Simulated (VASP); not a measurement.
Computed with PBE GGA, VASP's PBE PAW potentials (set 64) (plane waves; VASP).

A VASP calculation is set up with these files.

INCAR:
```
# general
SYSTEM  = K
PREC    = Accurate
ENCUT   = 500
LREAL   = .FALSE.
LASPH   = .TRUE.

# electronic loop
EDIFF   = 1E-6   # SCF stop (eV)
NELM    = 100   # most electronic steps
ALGO    = Normal   # blocked Davidson

# smearing
ISMEAR  = 1
SIGMA   = 0.1

# functional
GGA     = PE

# ions
IBRION  = 2
NSW     = 40   # most ionic steps
ISIF    = 3   # ions, shape and volume
EDIFFG  = -0.02   # ionic stop
PSTRESS = 200   # kbar

# output
LWAVE   = .FALSE.
LCHARG  = .FALSE.
```

File POSCAR:
```
K
1.0
 -2.0729708807   2.0729708807   2.0729708807
  2.0729708807  -2.0729708807   2.0729708807
  2.0729708807   2.0729708807  -2.0729708807
K
1
direct
  0.0000000000   0.0000000000   0.0000000000
```

File KPOINTS:
```
Automatic
0
G
12 12 12
```

POTCAR, in this order: K_sv (PBE.64 set). Program: vasp_std.

Energy and stress use the plane-wave basis of the starting cell.

**Question.** Predict the energy per atom (σ→0), volume per atom, band gap (on the k-mesh).

**Answer.** 
The energy per atom (σ→0) comes out as 0.365 eV/atom, the band gap (on the k-mesh) is none (metal, semimetal or under 0.01 eV) and the volume per atom is 27.47 Å³/atom.

### OSZICAR
```
...
DAV:   3     0.379384363187E+00    0.80194E-01   -0.32913E-01  1704   0.515E+00    0.193E+00
DAV:   4     0.369659009745E+00   -0.97254E-02   -0.14853E-02  1816   0.656E-01    0.811E-01
DAV:   5     0.364405372251E+00   -0.52536E-02   -0.19962E-02  1616   0.837E-01    0.205E-01
DAV:   6     0.364552060924E+00    0.14669E-03   -0.23024E-04  1592   0.133E-01    0.361E-02
DAV:   7     0.364560660812E+00    0.85999E-05   -0.37175E-05  1952   0.461E-02    0.106E-02
DAV:   8     0.364556535084E+00   -0.41257E-05   -0.14068E-06  1240   0.123E-02    0.238E-03
DAV:   9     0.364556764828E+00    0.22974E-06   -0.64133E-08   600   0.293E-03
   3 F= 0.37939979E+01 E0= 0.37943931E+01  d E =-.283336E+00
```

The compound is K in the bcc structure. This run relaxes it under an external pressure of 20 GPa, where real potassium has already left the bcc structure, so this is a hypothetical phase. F and E0 in the last OSZICAR line include the pressure–volume term; the energy per atom above doesn't. Symmetry was kept, so distortions that lower it aren't found.
